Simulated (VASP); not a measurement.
All values below come from PBE0 hybrid, VASP's PBE PAW potentials (set 64) (plane waves; VASP).

A VASP calculation is set up with these files.

INCAR:
```
SYSTEM  =  BAs
PREC  =  Accurate; ENCUT  =  520; LREAL  =  .False.
LASPH  =  .True.; ISYM  =  3
EDIFF  =  1E-6; NELM  =  60; ALGO  =  Normal
LMAXMIX  =  4
ISMEAR  =  0; SIGMA  =  0.05
GGA  =  PE; LHFCALC  =  .True.; AEXX  =  0.25
HFRCUT  =  -1; PRECFOCK  =  Fast
ISIF  =  2
LWAVE  =  .False.; LCHARG  =  .False.
```

**KPOINTS_OPT**
```
named points and PBE's band edges
10
Reciprocal
  0.000000   0.000000   0.000000 1 ! GAMMA
 -0.500000  -0.500000   0.000000 1 ! X
  0.000000   0.000000   0.500000 1 ! L
 -0.500000  -0.250000   0.250000 1 ! W
 -0.375000   0.000000   0.375000 1 ! K
 -0.375000  -0.375000   0.250000 1 ! U
 -0.035710  -0.035710   0.000000 1 ! near an edge
 -0.392860  -0.392860   0.000000 1 ! near an edge
 -0.357140  -0.357140   0.000000 1 ! near an edge
 -0.428570  -0.428570   0.000000 1 ! near an edge
```

### POSCAR
```
BAs
3.4057340
  0.0000000000   0.7071067528   0.7071067528
  0.7071067528   0.0000000000   0.7071067528
  0.7071067528   0.7071067528   0.0000000000
B As
1 1
Direct
  0.0000000000   0.0000000000   0.0000000000
  0.2500000000   0.2500000000   0.2500000000
```

File KPOINTS:
```
Automatic mesh
0
Gamma
8 8 8
0 0 0
```

POTCAR, in this order: B As (PBE.64 set). Program: vasp_std. Read from the step before: WAVECAR.

Task: Estimate the energy per atom (σ→0), pressure, band gap (over the mesh, the named points and PBE's band edges).

Result: 
```json
{
 "energy per atom (σ→0)": "-683.2 kJ/mol of atoms",
 "band gap (over the mesh, the named points and PBE's band edges)": "2.52 eV",
 "pressure": "-4.13 GPa"
}
```

**OSZICAR**
```
...
DAV:   4    -0.141625900921E+02    0.24138E-03   -0.20344E-04   584   0.110E-01    0.531E-01
DAV:   5    -0.141625041019E+02    0.85990E-04   -0.38203E-05   664   0.526E-02    0.302E-01
DAV:   6    -0.141624748525E+02    0.29249E-04   -0.13612E-05   568   0.289E-02    0.171E-01
DAV:   7    -0.141624660250E+02    0.88276E-05   -0.46660E-06   536   0.170E-02    0.961E-02
DAV:   8    -0.141624635625E+02    0.24624E-05   -0.11978E-06   256   0.983E-03    0.546E-02
DAV:   9    -0.141624630361E+02    0.52638E-06   -0.43948E-07   248   0.635E-03
   1 F= -.14162463E+02 E0= -.14162463E+02  d E =-.190391E-19
       N       E                     dE             ncg
```

The compound is BAs in the zinc blende structure. The cell was relaxed with PBE, not with PBE0, so a pressure remains.
